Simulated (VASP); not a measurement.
A slab of WS$_{2}$ (9 atoms) lies on a slab of Pd (16 atoms), which is strained to the upper slab's lattice; vacuum lies outside, and all atoms relax. 3 lateral placings were started, but they differ only by lattice vectors of the two slabs and so are one and the same stacking. The work of adhesion counts from the two slabs relaxed apart in the same cell; bare or polar faces keep loose bonds or charge there, which raises it. Calculation: PBE GGA with D3 dispersion (Becke-Johnson damping), VASP's PBE PAW potentials (set 64) (plane waves; VASP). Run with PREC = Normal, LREAL = Auto, 350 eV cut-off, 5×5×1 Γ-centred mesh, first-order Methfessel-Paxton smearing of 0.10 eV, potentials Pd W S.

The placing of lowest energy ends as:

```xyz
25
Lattice="5.4560 0.0000 0.0000 -2.7280 4.7250 0.0000 0.0000 0.0000 27.7916" Properties=species:S:1:pos:R:3 pbc="T T T"
Pd     2.7283     4.7242     7.6201
Pd     0.0004     1.5728     9.9228
Pd     1.3640     0.7875    12.1943
Pd     5.4335     0.0372    14.5040
Pd    -1.3640     2.3625     7.6311
Pd    -1.3623     3.9389     9.9228
Pd     0.0110     3.1360    12.1970
Pd    -1.3640     2.3625    14.4846
Pd     2.7285     0.0007     7.6201
Pd     2.7259     1.5758     9.9228
Pd     4.0743     0.7849    12.1970
Pd    -0.0210     4.6869    14.5040
Pd     1.3632     2.3626     7.6201
Pd     1.3640     3.9375     9.9189
Pd     2.7346     3.1666    12.1970
Pd     1.4075     2.3634    14.5040
W      3.1834     0.7883    18.3801
W      3.1830     3.9364    18.3801
W      0.4536     2.3628    18.3801
S      2.2714     2.3626    19.9552
S      2.2675     2.3627    16.7889
S      5.0021     0.7858    19.9552
S      5.0040     0.7824    16.7889
S     -0.4536     3.9391    19.9552
S     -0.4516     3.9424    16.7889
```

### Question
Give the work of adhesion of this placing.

### Answer
1.53 J/m². This is a chemically bonded contact. The runs don't show how much the placing matters: all three start from the same stacking, so they have to agree, and other stackings weren't tried.
```tsv
placing	work of adhesion (J/m²)	distance between the slabs (Å)	work function on the WS2 side (eV)	on the Pd side (eV)
1	1.53	2.27	4.81	5.30
2	1.53	2.27	4.81	5.30
3	1.53	2.28	4.81	5.30
```

Runs of the series that failed, ran out of time, didn't relax or are held back are left out.
